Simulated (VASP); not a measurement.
Be3Se2S:

```xyz
6
Lattice="5.3277 0.0000 0.0000 -2.6639 4.6140 0.0000 0.0000 0.0000 4.3710" Properties=species:S:1:pos:R:3 pbc="T T T"
Be    2.6639    0.0000    0.0000
Be   -1.3319    2.3070    0.0000
Be    1.3319    2.3070    0.0000
Se    2.6639    1.5380    1.2807
Se    0.0000    3.0760    3.0903
S     0.0000    0.0000    2.1855
```

The cell was built by a generator and needn't be a form met in nature.

| Item | Value |
| --- | --- |
| Program | VASP 6.6.1 |
| Task | relaxation of cell and atoms |
| Functional | PBE |
| Potentials or basis | VASP PAW PBE potentials, release 64 (Be, Se, S) |
| Cutoff | 520 eV |
| k mesh | 3 × 3 × 3 |
| Occupations | gaussian, width 0.15 eV |
| Spin | no spin polarisation |

At the start: pressure 9.6 GPa; volume 17.91 Å³/atom.

Task: Where does the relaxation end?

Result: Over 10 steps the energy falls by 145.4 meV/atom and the volume is 19.43 Å³/atom (+8.5 %); space group P-3m1 (No. 164, to 0.05 Å).

The path:
| step | energy change (eV) | largest force (eV/Å) | pressure (GPa) | volume (Å³) |
| --- | --- | --- | --- | --- |
| 1 | 0.0000 | 1.6918 | 9.64 | 107.45 |
| 2 | -0.4532 | 1.3005 | -3.19 | 125.00 |
| 3 | -0.5081 | 0.6598 | -0.54 | 120.13 |
| 4 | -0.7004 | 0.3480 | -0.66 | 121.47 |
| 5 | -0.8440 | 0.1251 | -0.89 | 123.22 |
| 6 | -0.8447 | 0.1442 | -0.84 | 123.29 |
| 7 | -0.8562 | 0.2792 | -0.07 | 120.86 |
| 8 | -0.8581 | 0.3748 | 0.60 | 119.14 |
| 9 | -0.8643 | 0.2980 | 0.52 | 118.50 |
| 10 | -0.8723 | 0.0674 | 0.35 | 116.58 |

Final structure:
```
CELL_PARAMETERS angstrom
5.86102 0.00000 0.00000
-2.93051 5.07580 0.00000
0.00000 0.00000 3.91879
ATOMIC_POSITIONS crystal
Be 0.50000 0.00000 0.00000
Be 0.00000 0.50000 0.00000
Be 0.50000 0.50000 0.00000
Se 0.66667 0.33333 0.31010
Se 0.33333 0.66667 0.68990
S 0.00000 0.00000 0.50000
```

Caveat: the k mesh is coarse (spacing up to 0.48 Å⁻¹), so the values aren't converged; the relaxation stopped at a loose force limit of 0.08 eV/Å, so its end isn't a converged minimum.

Run time: the PBE cell relaxation behind this (6 atoms in its input) needed 47 s of wall time on one MPI rank of Intel Xeon Platinum 8488C (Sapphire Rapids). Command: `mpirun -np 1 vasp_std > vasp.out`. The host was shared, so the time is rough.
